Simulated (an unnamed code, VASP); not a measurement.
# Cross-check of Te2Pd between VASP and the unnamed code, part 2 of 2

Wanted: the spread between two codes on one cell, functional and k mesh. The cell is taken from a series of runs on this material, whose earlier steps may have relaxed, scaled, displaced or heated it; both programs get it as it stands.

VASP 6.6.1 and the unnamed code.

So far: The structure; the unnamed code: zone-centre phonons, PBEsol.

## 3. VASP: zone-centre phonons, PBEsol

Level of this step: PBEsol; plane waves and PAW (Pd, Te) (VASP).

The same cell, functional, mesh and smearing now go to VASP, with its own data sets.

Lines of VASP's logs that name or quote its potential files are left out.

Contents of INCAR:

```
SYSTEM = Te2Pd
PREC = Accurate
ENCUT = 500
EDIFF = 1E-08
NELM = 120
ISMEAR = 0
SIGMA = 0.02
LREAL = .FALSE.
ALGO = Normal
GGA = PS
NBANDS = 17
LASPH = .TRUE.
LORBIT = 11
LWAVE = .FALSE.
LCHARG = .FALSE.
ISIF = 2
IBRION = 8
GGA_COMPAT = .FALSE.
NELMDL = -8
KPAR = 2
```

Contents of POSCAR:

```
Te2Pd
1.0
    3.8454332032      0.0000000000      0.0000000000
   -1.9227166016      3.4332400439      0.0000000000
    0.0000000000      0.0000000000     30.4240000000
Pd Te
1 2
Direct
    0.0000000000      0.0000000000      0.3286878780
    0.3289915324      0.6579830648      0.3749194784
    0.6710084676      0.3420169352      0.2824562776
```

Contents of KPOINTS:

```
Automatic mesh
0
Gamma
12 12 1
0 0 0
```

Potentials, in the order of the species: Pd and Te (PBE family, release 64).

Started as:

```console
mpirun -np 2 vasp_std
```

Numbers of over 12 decimals in the logs are rounded to 6 here.

The program printed:

```text
[banner, memory and clock lines left out]
running    2 mpi-ranks, on    1 nodes
 distrk:  each k-point on    1 cores,    2 groups
 distr:  one band on    1 cores,    1 groups

 POSCAR found type information on POSCAR PdTe
 POSCAR found :  2 types and       3 ions
|                                                                             |
|               ----> ADVICE to this user running VASP <----                  |
|                                                                             |
|     You enforced a specific xc type in the INCAR file but a different       |
|     [... a line on the potential file left out ...]
|     I HOPE YOU KNOW WHAT YOU ARE DOING!                                     |
|                                                                             |

 LDA part: xc-table for (Slater+PW92), standard interpolation
 POSCAR, INCAR and KPOINTS ok, starting setup
 FFT: planning ... GRIDC
 FFT: planning ... GRID_SOFT
 FFT: planning ... GRID
 WAVECAR not read
 entering main loop
       N       E                     dE             d eps       ncg     rms          rms(c)
DAV:   1     0.156765900607E+03    0.15677E+03   -0.63551E+03  1462   0.856E+02
DAV:   2     0.109298741470E+01   -0.15567E+03   -0.14788E+03  2208   0.154E+02
DAV:   3    -0.138294505646E+02   -0.14922E+02   -0.14818E+02  1778   0.590E+01
DAV:   4    -0.141394745360E+02   -0.31002E+00   -0.30979E+00  2284   0.976E+00
DAV:   5    -0.141428083308E+02   -0.33338E-02   -0.33337E-02  2264   0.989E-01
DAV:   6    -0.141428879449E+02   -0.79614E-04   -0.79614E-04  2349   0.977E-02
DAV:   7    -0.141428903907E+02   -0.24458E-05   -0.24458E-05  2386   0.159E-02
DAV:   8    -0.141428904767E+02   -0.85996E-07   -0.85970E-07  2310   0.214E-03    0.112E+01
DAV:   9    -0.138745534486E+02    0.26834E+00   -0.31576E+00  1486   0.183E+01    0.721E+00
DAV:  10    -0.137476333441E+02    0.12692E+00   -0.16719E+00  1696   0.146E+01    0.341E+00
DAV:  11    -0.136361726103E+02    0.11146E+00   -0.26184E-01  1909   0.580E+00    0.710E-01
DAV:  12    -0.136336806781E+02    0.24919E-02   -0.35878E-02  1948   0.143E+00    0.287E-01
DAV:  13    -0.136336615839E+02    0.19094E-04   -0.17359E-03  1926   0.323E-01    0.180E-01
DAV:  14    -0.136336935790E+02   -0.31995E-04   -0.24839E-04  1915   0.104E-01    0.646E-02
[...]
DAV:  25    -0.136339451323E+02   -0.58961E-06   -0.19368E-09  1584   0.227E-04    0.695E-04
DAV:  26    -0.136339458083E+02   -0.67604E-06   -0.81822E-09  1452   0.273E-04    0.382E-04
DAV:  27    -0.136339461555E+02   -0.34715E-06   -0.26967E-09  1469   0.291E-04    0.375E-04
DAV:  28    -0.136339462697E+02   -0.11418E-06   -0.75156E-10  1531   0.288E-04    0.172E-04
DAV:  29    -0.136339463415E+02   -0.71809E-07    0.19355E-10  1267   0.101E-04    0.406E-05
DAV:  30    -0.136339463703E+02   -0.28790E-07    0.42430E-10  1419   0.314E-05    0.305E-05
DAV:  31    -0.136339463817E+02   -0.11376E-07    0.47202E-10  1329   0.634E-05    0.262E-05
DAV:  32    -0.136339463824E+02   -0.78785E-09    0.55574E-10  1469   0.123E-05
   1 F= -.13633946E+02 E0= -.13633742E+02  d E =-.409160E-03
 Linear response reoptimize wavefunctions to high precision
DAV:   1    -0.136339463825E+02   -0.10482E-09    0.55790E-10  1317   0.544E-06
DAV:   2    -0.136339463825E+02    0.41837E-10    0.56676E-10  1436   0.177E-06
 Linear response DOF=           6
 Linear response progress:
  Degree of freedom:   1/  6
       N       E                     dE             d eps       ncg     rms          rms(c)
RMM:   1    -0.255952601928E+00   -0.25595E+00   -0.24892E-01  2619   0.342E+00
RMM:   2    -0.253349313645E+00    0.26033E-02   -0.64085E-03  2258   0.505E-01    0.186E-01
RMM:   3    -0.253425197832E+00   -0.75884E-04   -0.28539E-04  2205   0.115E-01    0.111E-01
RMM:   4    -0.254028903484E+00   -0.60371E-03   -0.57858E-04  2292   0.137E-01    0.204E-02
RMM:   5    -0.253932428148E+00    0.96475E-04   -0.23327E-05  2304   0.321E-02    0.102E-02
RMM:   6    -0.253890295085E+00    0.42133E-04   -0.80202E-06  2367   0.159E-02    0.167E-03
RMM:   7    -0.253887810256E+00    0.24848E-05   -0.79002E-07  2492   0.532E-03    0.144E-03
RMM:   8    -0.253880787271E+00    0.70230E-05   -0.44544E-08  2525   0.125E-03    0.925E-04
RMM:   9    -0.253869613505E+00    0.11174E-04   -0.72484E-08  2509   0.158E-03    0.205E-04
RMM:  10    -0.253870575362E+00   -0.96186E-06    0.39570E-09  2551   0.391E-04    0.641E-05
RMM:  11    -0.253871172463E+00   -0.59710E-06    0.98907E-09  2624   0.123E-04    0.916E-06
RMM:  12    -0.253871213389E+00   -0.40926E-07    0.94183E-09  2639   0.325E-05    0.333E-06
RMM:  13    -0.253871244990E+00   -0.31601E-07    0.48069E-09  2628   0.148E-05    0.376E-06
RMM:  14    -0.253871220315E+00    0.24675E-07    0.24364E-09  2620   0.903E-06    0.883E-07
RMM:  15    -0.253871210848E+00    0.94664E-08    0.10061E-09  2363   0.600E-06    0.164E-07
 first order change of Fermi-energy   0.91150E-03
 force on displaced ion       1 direction 1 : -11.458   0.000   0.000
 Linear response progress:
  Degree of freedom:   2/  6
       N       E                     dE             d eps       ncg     rms          rms(c)
RMM:   1    -0.256482206784E+00   -0.25648E+00   -0.25086E-01  2660   0.342E+00
RMM:   2    -0.253487581136E+00    0.29946E-02   -0.65946E-03  2261   0.510E-01    0.185E-01
[...]
RMM:   1    -0.279087356546E+00   -0.27909E+00   -0.25185E-01  2760   0.343E+00
RMM:   2    -0.275614362988E+00    0.34730E-02   -0.67843E-03  2277   0.541E-01    0.190E-01
RMM:   3    -0.275654567739E+00   -0.40205E-04   -0.32363E-04  2251   0.133E-01    0.111E-01
RMM:   4    -0.276182289509E+00   -0.52772E-03   -0.65619E-04  2504   0.149E-01    0.249E-02
RMM:   5    -0.276143834316E+00    0.38455E-04   -0.28215E-05  2529   0.302E-02    0.151E-02
RMM:   6    -0.276092180817E+00    0.51653E-04   -0.14010E-05  2485   0.208E-02    0.536E-03
RMM:   7    -0.276075138208E+00    0.17043E-04   -0.13820E-06  2514   0.685E-03    0.169E-03
RMM:   8    -0.276059579115E+00    0.15559E-04   -0.30987E-07  2586   0.288E-03    0.369E-04
RMM:   9    -0.276059478939E+00    0.10018E-06   -0.10763E-08  2626   0.645E-04    0.275E-04
RMM:  10    -0.276060024730E+00   -0.54579E-06    0.65426E-09  2627   0.200E-04    0.176E-04
RMM:  11    -0.276060659622E+00   -0.63489E-06    0.23351E-08  2598   0.219E-04    0.568E-05
RMM:  12    -0.276060713057E+00   -0.53435E-07    0.59106E-08  2666   0.111E-04    0.350E-05
RMM:  13    -0.276060693988E+00    0.19069E-07    0.12036E-08  2672   0.116E-04    0.439E-05
RMM:  14    -0.276060598835E+00    0.95152E-07    0.47102E-08  2651   0.141E-04    0.195E-05
RMM:  15    -0.276060583163E+00    0.15672E-07    0.18740E-08  2736   0.587E-05    0.875E-06
RMM:  16    -0.276060568374E+00    0.14789E-07   -0.86914E-09  2737   0.261E-05    0.828E-06
RMM:  17    -0.276060604953E+00   -0.36578E-07   -0.82547E-09  2767   0.219E-05    0.384E-06
RMM:  18    -0.276060632500E+00   -0.27547E-07   -0.29073E-09  2671   0.149E-05    0.254E-06
RMM:  19    -0.276060621744E+00    0.10755E-07   -0.38693E-09  2606   0.115E-05    0.156E-06
RMM:  20    -0.276060608935E+00    0.12809E-07    0.53206E-09  2549   0.670E-06    0.823E-07
RMM:  21    -0.276060611530E+00   -0.25947E-08    0.62397E-09  2047   0.526E-06    0.262E-07
 first order change of Fermi-energy   0.32135E-03
 force on displaced ion       1 direction 3 :  -0.000   0.099 -11.783
 Linear response progress:
  Degree of freedom:   4/  6
       N       E                     dE             d eps       ncg     rms          rms(c)
RMM:   1    -0.413029151959E-01   -0.41303E-01    0.32497E-02  6037   0.104E+00
RMM:   2    -0.409140977942E-01    0.38882E-03   -0.19236E-03  4110   0.234E-01    0.674E-02
RMM:   3    -0.408877958614E-01    0.26302E-04   -0.90609E-05  4109   0.571E-02    0.435E-02
RMM:   4    -0.408539099476E-01    0.33886E-04   -0.14527E-05  4368   0.232E-02    0.126E-02
RMM:   5    -0.408459401789E-01    0.79698E-05   -0.10949E-06  4455   0.693E-03    0.325E-03
RMM:   6    -0.408412170409E-01    0.47231E-05   -0.15563E-07  4527   0.249E-03    0.879E-04
RMM:   7    -0.408407743366E-01    0.44270E-06   -0.60077E-09  4554   0.830E-04    0.513E-04
RMM:   8    -0.408404852867E-01    0.28905E-06   -0.69049E-09  4526   0.380E-04    0.176E-04
RMM:   9    -0.408403997107E-01    0.85576E-07   -0.33059E-09  4574   0.157E-04    0.310E-05
RMM:  10    -0.408403796042E-01    0.20106E-07    0.11813E-08  4611   0.540E-05    0.160E-05
RMM:  11    -0.408403733674E-01    0.62368E-08   -0.68604E-09  4559   0.272E-05    0.759E-06
 first order change of Fermi-energy  -0.61850E-03
 force on displaced ion       2 direction 1 :  -6.110   0.003  -0.000
 Linear response progress:
  Degree of freedom:   5/  6
       N       E                     dE             d eps       ncg     rms          rms(c)
RMM:   1    -0.420715792221E-01   -0.42072E-01    0.34484E-02  3543   0.105E+00
RMM:   2    -0.416155679298E-01    0.45601E-03   -0.20538E-03  2397   0.241E-01    0.700E-02
RMM:   3    -0.415881512623E-01    0.27417E-04   -0.10364E-04  2402   0.611E-02    0.455E-02
RMM:   4    -0.415556200941E-01    0.32531E-04   -0.23153E-05  2562   0.297E-02    0.173E-02
RMM:   5    -0.415519549082E-01    0.36652E-05   -0.15408E-05  2566   0.244E-02    0.899E-03
RMM:   6    -0.415473252985E-01    0.46296E-05   -0.36239E-06  2568   0.117E-02    0.282E-03
RMM:   7    -0.415447593040E-01    0.25660E-05   -0.15406E-07  2634   0.198E-03    0.741E-04
RMM:   8    -0.415444016923E-01    0.35761E-06   -0.12198E-08  2654   0.515E-04    0.438E-04
RMM:   9    -0.415442583025E-01    0.14339E-06    0.86679E-09  2639   0.217E-04    0.280E-04
RMM:  10    -0.415440013998E-01    0.25690E-06    0.14075E-08  2633   0.185E-04    0.255E-05
RMM:  11    -0.415439989911E-01    0.24087E-08   -0.14837E-08  2679   0.461E-05    0.155E-05
 first order change of Fermi-energy   0.77354E-01
 force on displaced ion       2 direction 2 :  -0.000  -6.155  -0.078
 Linear response progress:
  Degree of freedom:   6/  6
       N       E                     dE             d eps       ncg     rms          rms(c)
RMM:   1    -0.766592305131E-01   -0.76659E-01    0.35342E-02  3388   0.103E+00
RMM:   2    -0.758633589640E-01    0.79587E-03   -0.16779E-03  2423   0.229E-01    0.126E-01
RMM:   3    -0.757650535957E-01    0.98305E-04   -0.11763E-04  2551   0.590E-02    0.860E-02
RMM:   4    -0.756881245916E-01    0.76929E-04   -0.76980E-05  2637   0.439E-02    0.266E-02
RMM:   5    -0.756809759822E-01    0.71486E-05   -0.30272E-05  2607   0.279E-02    0.116E-02
RMM:   6    -0.756800384973E-01    0.93748E-06   -0.38090E-06  2554   0.100E-02    0.699E-03
RMM:   7    -0.756870312502E-01   -0.69928E-05   -0.79199E-07  2632   0.560E-03    0.175E-03
RMM:   8    -0.756860908466E-01    0.94040E-06   -0.12510E-07  2640   0.231E-03    0.861E-04
RMM:   9    -0.756870813584E-01   -0.99051E-06   -0.45600E-08  2647   0.784E-04    0.663E-04
RMM:  10    -0.756886871235E-01   -0.16058E-05   -0.14907E-08  2601   0.485E-04    0.319E-04
RMM:  11    -0.756903064684E-01   -0.16193E-05   -0.23001E-09  2596   0.316E-04    0.181E-04
RMM:  12    -0.756927721852E-01   -0.24657E-05    0.10899E-08  2651   0.405E-04    0.169E-04
RMM:  13    -0.756929307065E-01   -0.15852E-06    0.22410E-08  2776   0.173E-04    0.698E-05
RMM:  14    -0.756935904565E-01   -0.65975E-06   -0.15348E-07  2680   0.139E-04    0.321E-05
RMM:  15    -0.756936238099E-01   -0.33353E-07   -0.17178E-07  2846   0.111E-04    0.419E-05
RMM:  16    -0.756936481249E-01   -0.24315E-07   -0.13528E-07  2764   0.330E-05    0.305E-05
RMM:  17    -0.756936736593E-01   -0.25534E-07   -0.12626E-08  2823   0.362E-05    0.500E-06
RMM:  18    -0.756936834893E-01   -0.98300E-08   -0.50485E-08  2593   0.148E-05    0.665E-06
 first order change of Fermi-energy  -0.83441E+00
 force on displaced ion       2 direction 3 :  -0.000  -0.091  -7.513
 Linear response finished
```

Hardware: 2 MPI ranks of Intel Xeon Platinum 8488C (Sapphire Rapids), shared host.

Parts of OUTCAR (step 3):

```text
ion  position               nearest neighbor table
   1  0.000  0.000  0.329-   3 2.66   3 2.66   2 2.66   2 2.66   3 2.66   2 2.66
   2  0.329  0.658  0.375-   1 2.66   1 2.66   1 2.66   3 3.58   3 3.58   3 3.66
   3  0.671  0.342  0.282-   1 2.66   1 2.66   1 2.66   2 3.58   2 3.58   2 3.66

  LATTYP: Found a base centered orthorhombic cell.
 ALAT       =     3.8454332032
 B/A-ratio  =     1.7856193893
 C/A-ratio  =     7.9117223970

 Subroutine GETGRP returns: Found  4 space group operations
 (whereof  2 operations were pure point group operations)

The static configuration has the point symmetry C_1h.
 The point group associated with its full space group is C_2h.

 Found     43 irreducible k-points:

   k-points           NKPTS =     43   k-points in BZ     NKDIM =     43   number of bands    NBANDS=     17

   dimension x,y,z NGX =    28 NGY =   30 NGZ =  224
   dimension x,y,z NGXF=    56 NGYF=   60 NGZF=  448

   ENCUT  =  500.0 eV  36.75 Ry    6.06 a.u.   7.01  7.17 55.47*2*pi/ulx,y,z

   NELECT =      22.0000    total number of electrons

 k-points in reciprocal lattice and weights: Automatic mesh
   0.00000000  0.00000000  0.00000000       0.007
   0.08333333  0.00000000  0.00000000       0.028
   0.16666667  0.00000000  0.00000000       0.028
   0.25000000  0.00000000  0.00000000       0.028
   0.33333333 -0.00000000  0.00000000       0.028
   0.41666667  0.00000000  0.00000000       0.028
   0.50000000  0.00000000  0.00000000       0.014
   0.00000000  0.08333333  0.00000000       0.014
   0.08333333  0.08333333  0.00000000       0.028
[...]
0.16666667  0.41666667  0.00000000       0.014
   0.00000000  0.50000000  0.00000000       0.007

 average (electrostatic) potential at core
       1 -83.8045       2 -96.8001       3 -96.8001

  Total        0.8029871      0.3047179     -0.0058795      0.0000000     -0.0015444      0.0000000
  in kB        3.2029738      1.2154661     -0.0234525      0.0000000     -0.0061602      0.0000000
  external PRESSURE =       1.4649958 kB  Pullay stress =       0.0000000 kB

  energy-cutoff  :      500.00
  volume of cell :      401.67
      direct lattice vectors                 reciprocal lattice vectors
     3.845433203  0.000000000  0.000000000     0.260048725  0.145635025  0.000000000
    -1.922716602  3.433240044  0.000000000     0.000000000  0.291270050  0.000000000
     0.000000000  0.000000000 30.424000000     0.000000000  0.000000000  0.032868788

 POSITION                                       TOTAL-FORCE (eV/Angst)
 -----------------------------------------------------------------------------------
      0.00000      0.00000     10.00000        -0.000000     -0.000000      0.000000
      0.00000      2.25901     11.40655         0.000000     -0.000525      0.000454
      1.92272      1.17423      8.59345         0.000000      0.000525     -0.000454
 -----------------------------------------------------------------------------------
    total drift:                                0.000002      0.000001     -0.000071

 Eigenvectors and eigenvalues of the dynamical matrix
 ----------------------------------------------------

   1 f  =    6.202244 THz    38.969848 2PiTHz  206.884591 cm-1    25.650409 meV
             X         Y         Z           dx          dy          dz
      0.000000  0.000000 10.000000    -0.000000    0.288800   -0.788832
      0.000000  2.259014 11.406550     0.000000   -0.131949    0.360221
      1.922717  1.174226  8.593450     0.000000   -0.131949    0.360221

   2 f  =    6.121752 THz    38.464105 2PiTHz  204.199681 cm-1    25.317522 meV
             X         Y         Z           dx          dy          dz
      0.000000  0.000000 10.000000     0.000000   -0.788767   -0.288741
      0.000000  2.259014 11.406550    -0.000000    0.360292    0.132014
      1.922717  1.174226  8.593450    -0.000000    0.360292    0.132014

   3 f  =    6.106970 THz    38.371226 2PiTHz  203.706604 cm-1    25.256389 meV
             X         Y         Z           dx          dy          dz
      0.000000  0.000000 10.000000    -0.839982   -0.000000   -0.000000
      0.000000  2.259014 11.406550     0.383686    0.000000    0.000000
      1.922717  1.174226  8.593450     0.383686    0.000000    0.000000

   4 f  =    4.186147 THz    26.302339 2PiTHz  139.634843 cm-1    17.312506 meV
             X         Y         Z           dx          dy          dz
      0.000000  0.000000 10.000000     0.000000   -0.000000   -0.000000
      0.000000  2.259014 11.406550    -0.000000   -0.058418   -0.704690
      1.922717  1.174226  8.593450     0.000000    0.058418    0.704690

   5 f  =    3.532097 THz    22.192823 2PiTHz  117.818088 cm-1    14.607575 meV
             X         Y         Z           dx          dy          dz
      0.000000  0.000000 10.000000    -0.000000    0.000000   -0.000000
      0.000000  2.259014 11.406550     0.000000    0.704690   -0.058418
      1.922717  1.174226  8.593450    -0.000000   -0.704690    0.058418

   6 f  =    3.524924 THz    22.147749 2PiTHz  117.578801 cm-1    14.577907 meV
             X         Y         Z           dx          dy          dz
      0.000000  0.000000 10.000000    -0.000000    0.000000   -0.000000
      0.000000  2.259014 11.406550    -0.707107    0.000000   -0.000000
      1.922717  1.174226  8.593450     0.707107   -0.000000    0.000000

   7 f/i=    0.000552 THz     0.003471 2PiTHz    0.018429 cm-1     0.002285 meV
             X         Y         Z           dx          dy          dz
      0.000000  0.000000 10.000000     0.000000    0.419231   -0.344377
      0.000000  2.259014 11.406550     0.000000    0.459034   -0.376979
      1.922717  1.174226  8.593450     0.000000    0.459034   -0.376979

   8 f/i=    0.000958 THz     0.006021 2PiTHz    0.031963 cm-1     0.003963 meV
             X         Y         Z           dx          dy          dz
      0.000000  0.000000 10.000000     0.542614   -0.000000    0.000000
      0.000000  2.259014 11.406550     0.593957   -0.000000    0.000000
      1.922717  1.174226  8.593450     0.593957   -0.000000    0.000000

   9 f/i=    0.001534 THz     0.009636 2PiTHz    0.051154 cm-1     0.006342 meV
             X         Y         Z           dx          dy          dz
      0.000000  0.000000 10.000000     0.000000   -0.344510   -0.419258
      0.000000  2.259014 11.406550     0.000000   -0.376918   -0.459021
      1.922717  1.174226  8.593450     0.000000   -0.376918   -0.459021

 ELASTIC MODULI CONTR FROM IONIC RELAXATION (kBar)
 Direction    XX          YY          ZZ          XY          YZ          ZX
 --------------------------------------------------------------------------------
 XX        -172.8517    -79.3138   -133.1942     -0.0000     70.1787      0.0000
 YY         -79.3138   -132.4926   -124.1926     -0.0000    -55.4272      0.0000
 ZZ        -133.1942   -124.1926   -144.0360     -0.0000     -3.4388      0.0000
 XY          -0.0000     -0.0000     -0.0000    -47.3124     -0.0000     66.0071
 YZ          70.1787    -55.4272     -3.4388     -0.0000   -108.3984      0.0000
 ZX           0.0000      0.0000      0.0000     66.0071      0.0000    -92.0887
 --------------------------------------------------------------------------------
```

## 4. Differences

Known differences besides the potentials themselves: the unnamed code cuts the interaction across the vacuum, VASP repeats the sheet without a dipole correction; the data sets hold 50 valence electrons in the unnamed code (on its PAW soft_1 files) and 22 in VASP; the cutoff is 420 eV in the unnamed code and 500 eV in VASP; the unnamed code makes its cores anew for this functional, VASP keeps those of its PBE data sets. Total energies have different zeros and are not compared.

Compared:

```csv
quantity,unnamed code,VASP,difference
optical mode 1 (cm⁻¹),117.1,117.6,-0.42 %
optical mode 2 (cm⁻¹),117.8,117.8,-0.06 %
optical mode 3 (cm⁻¹),138.3,139.6,-0.97 %
optical mode 4 (cm⁻¹),204.1,203.7,+0.17 %
optical mode 5 (cm⁻¹),204.4,204.2,+0.12 %
optical mode 6 (cm⁻¹),206.9,206.9,+0.03 %
```

Modes are paired by rising frequency, not by their patterns, so a pair may set unlike modes beside each other; they are those without the splitting of longitudinal modes. Where the cell holds vacuum, a pressure given here is an average over it and none of the material.

## 5. What came out

```yaml
r_m_s_difference_of_the_optical_zone_centre_modes_each_program_s_sorted_by_frequency_zone_centre_phonons_pbesol: 0.62 cm⁻¹
difference_in_optical_mode_3_zone_centre_phonons_pbesol: -1.0 %
```

What this shows: The r.m.s. difference of the optical zone-centre modes, each program's sorted by frequency is 0.62 cm⁻¹ (zone-centre phonons, PBEsol). The data sets hold unlike numbers of valence electrons (50 in the unnamed code and 22 in VASP), so part of the differences may come from the potentials. Among the rows given in per cent, the largest difference of the zone-centre phonons, PBEsol pair is in optical mode 3, -1.0 %. Such differences can come from data sets, numerical settings and the points named under the comparisons, not from the functional's error against experiment.

[Lines on the potential files, build, host, timing and source positions are cut from VASP's logs without a mark.]

[Logs are printed without paths, hosts, clocks, repeated set-up lines and the standing remarks that a program may print on its own settings, such as how far it seeks lower states.]

[Hosts, paths, dates, database ids (printed as entryN), source tags and the programs' standing remarks are cut or masked in the printed files.]

[VASP runs that did not converge can be left out without a line of their own.]
